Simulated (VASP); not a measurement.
Calculation: PBE GGA, VASP's PBE PAW potentials (set 64) (plane waves; VASP 6.6.1).

VASP ran on this input.

File KPOINTS:
```
Automatic mesh
0
Gamma
15 15 15
0 0 0
```

INCAR:
```
ALGO = Normal
EDIFF = 1E-6
ENCUT = 300
GGA = PE
ISIF = 2
ISMEAR = -1
LASPH = .TRUE.
LCHARG = .FALSE.
LMAXMIX = 6
LREAL = .FALSE.
LWAVE = .FALSE.
NELM = 100
PREC = Accurate
SIGMA = 0.05
SYSTEM = Si2W
```

POSCAR:
```
Si2W
1
   -1.5729670000     1.5729670000     3.8175480000
    1.5729670000    -1.5729670000     3.8175480000
    1.5729670000     1.5729670000    -3.8175480000
Si W
2 1
Direct
  0.3349900000   0.3349900000   0.0000000000
  0.6650100000   0.6650100000   0.0000000000
  0.0000000000   0.0000000000   0.0000000000
```

POTCAR, in this order: Si W_sv (PBE.64 set). Program: vasp_std.

The run wrote:

**OUTCAR**
```
 ion  position               nearest neighbor table
   1  0.335  0.335  0.000-   2 2.52   3 2.56   3 2.56   3 2.56   3 2.56   3 2.56   2 2.58   2 2.58
                             2 2.58   2 2.58
   2  0.665  0.665  0.000-   1 2.52   3 2.56   3 2.56   3 2.56   3 2.56   3 2.56   1 2.58   1 2.58
                             1 2.58   1 2.58
   3  0.000  0.000  0.000-   2 2.56   2 2.56   2 2.56   1 2.56   2 2.56   1 2.56   1 2.56   1 2.56
                             1 2.56   2 2.56
  LATTYP: Found a body centered tetragonal cell.
 ALAT       =     3.1459340000
 C/A-ratio  =     2.4269727210
 Subroutine PRICEL returns:
 Original cell was already a primitive cell.
 Subroutine GETGRP returns: Found 16 space group operations
The static configuration has the point symmetry D_4h.
The dynamic configuration has the point symmetry D_4h.
 Subroutine INISYM returns: Found 16 space group operations
 Subroutine IBZKPT returns following result:
 Found    288 irreducible k-points:

 Following reciprocal coordinates:
            Coordinates               Weight
  0.000000  0.000000  0.000000      1.000000
  0.066667 -0.000000  0.000000      8.000000
  0.133333 -0.000000  0.000000      8.000000
  0.200000  0.000000  0.000000      8.000000
  0.266667 -0.000000  0.000000      8.000000
  0.333333 -0.000000  0.000000      8.000000
  0.400000 -0.000000  0.000000      8.000000
  0.466667  0.000000  0.000000      8.000000
  0.066667  0.066667  0.000000      8.000000
  0.133333  0.066667  0.000000     16.000000
  0.200000  0.066667  0.000000     16.000000
  0.266667  0.066667  0.000000     16.000000
  0.333333  0.066667  0.000000     16.000000
  0.400000  0.066667  0.000000     16.000000
  0.466667  0.066667  0.000000     16.000000
 -0.466667  0.066667  0.000000     16.000000
 -0.400000  0.066667  0.000000     16.000000
 -0.333333  0.066667  0.000000     16.000000
 -0.266667  0.066667 -0.000000     16.000000
 -0.200000  0.066667  0.000000     16.000000
 -0.133333  0.066667 -0.000000     16.000000
 -0.066667  0.066667  0.000000      4.000000
  0.133333  0.133333  0.000000      8.000000
  0.200000  0.133333  0.000000     16.000000
  0.266667  0.133333  0.000000     16.000000
  0.333333  0.133333  0.000000     16.000000
  0.400000  0.133333  0.000000     16.000000
  0.466667  0.133333 -0.000000     16.000000
 -0.466667  0.133333  0.000000     16.000000
 -0.400000  0.133333  0.000000     16.000000
 -0.333333  0.133333  0.000000     16.000000
 -0.266667  0.133333  0.000000     16.000000
 -0.200000  0.133333  0.000000     16.000000
 -0.133333  0.133333  0.000000      4.000000
  0.200000  0.200000  0.000000      8.000000
  0.266667  0.200000  0.000000     16.000000
  0.333333  0.200000  0.000000     16.000000
  0.400000  0.200000  0.000000     16.000000
  0.466667  0.200000  0.000000     16.000000
 -0.466667  0.200000  0.000000     16.000000
   k-points           NKPTS =    288   k-points in BZ     NKDIM =    288   number of bands    NBANDS=     15
   number of dos      NEDOS =    301   number of ions     NIONS =      3
   total plane-waves  NPLWV =  21952
   dimension x,y,z NGX =    28 NGY =   28 NGZ =   28
   dimension x,y,z NGXF=    56 NGYF=   56 NGZF=   56
   ions per type =               2   1
   PREC   = accura    normal or accurate (medium, high low for compatibility)
   ISTART =      0    job   : 0-new  1-cont  2-samecut
   ICHARG =      2    charge: 1-file 2-atom 10-const
   ISPIN  =      1    spin polarized calculation?
   LNONCOLLINEAR =      F non collinear calculations
   LSORBIT =      F    spin-orbit coupling
   INIWAV =      1    electr: 0-lowe 1-rand  2-diag
   ENCUT  =  300.0 eV  22.05 Ry    4.70 a.u.   6.24  6.24  6.24*2*pi/ulx,y,z
...
```

OSZICAR:
```
       N       E                     dE             d eps       ncg     rms          rms(c)
DAV:   1     0.894697165297E+02    0.89470E+02   -0.81785E+03  8712   0.102E+03
DAV:   2    -0.228108575122E+02   -0.11228E+03   -0.11079E+03 10103   0.280E+02
DAV:   3    -0.253630758253E+02   -0.25522E+01   -0.24872E+01 11489   0.402E+01
DAV:   4    -0.253784022670E+02   -0.15326E-01   -0.15318E-01  9935   0.351E+00
DAV:   5    -0.253785657657E+02   -0.16350E-03   -0.16349E-03 11447   0.344E-01    0.291E+01
DAV:   6    -0.246809954190E+02    0.69757E+00   -0.35790E+00 10411   0.148E+01    0.110E+01
DAV:   7    -0.245998066616E+02    0.81189E-01   -0.17341E-01  9599   0.270E+00    0.475E+00
DAV:   8    -0.245820977182E+02    0.17709E-01   -0.28462E-02 11342   0.149E+00    0.306E-01
DAV:   9    -0.245817211691E+02    0.37655E-03   -0.91863E-04 10250   0.245E-01    0.169E-01
DAV:  10    -0.245816547730E+02    0.66396E-04   -0.22400E-04 10733   0.147E-01    0.392E-02
DAV:  11    -0.245816512926E+02    0.34804E-05   -0.22737E-05 10761   0.376E-02    0.128E-02
DAV:  12    -0.245816515756E+02   -0.28296E-06   -0.80195E-07  6175   0.698E-03
   1 F= -.24581652E+02 E0= -.24580693E+02  d E =-.191744E-02
```

**OUTCAR**
```
------------------------ aborting loop because EDIFF is reached ----------------------------------------
  FORCE on cell =-STRESS in cart. coord.  units (eV):
  Direction    XX          YY          ZZ          XY          YZ          ZX
  --------------------------------------------------------------------------------------
  Total        4.6842343      4.6842343      5.8338566      0.0000000      0.0000000      0.0000000
  in kB      198.6394337    198.6394337    247.3902687      0.0000000      0.0000000      0.0000000
  external PRESSURE =     214.8897120 kB  Pullay stress =       0.0000000 kB
  volume of cell :       37.78
      direct lattice vectors                 reciprocal lattice vectors
    -1.572967000  1.572967000  3.817548000     0.000000000  0.317870623  0.130974123
     1.572967000 -1.572967000  3.817548000     0.317870623  0.000000000  0.130974123
     1.572967000  1.572967000 -3.817548000     0.317870623  0.317870623  0.000000000
 POSITION                                       TOTAL-FORCE (eV/Angst)
 -----------------------------------------------------------------------------------
      0.00000      0.00000      2.55768        -0.000000     -0.000000     -0.320730
      0.00000      0.00000      5.07742         0.000000      0.000000      0.320730
      0.00000      0.00000      0.00000         0.000000      0.000000     -0.000000
 -----------------------------------------------------------------------------------
    total drift:                               -0.000000      0.000000      0.000000
  FREE ENERGIE OF THE ION-ELECTRON SYSTEM (eV)
  ---------------------------------------------------
  free  energy   TOTEN  =       -24.5816515756 eV

  energy  without entropy=      -24.5797341339  energy(sigma->0) =      -24.58069285
```
(Selected blocks of OUTCAR.)

At this cut-off the stress carries a Pulay error, which pulls relaxed volumes low.

The structure is a computed database's Si2W entry (tetragonal, I4/mmm) with its cell scaled; it is compressed here, which is the main reason for the large positive pressure. How this phase stands against other phases isn't given here. The cell was not relaxed at this level.
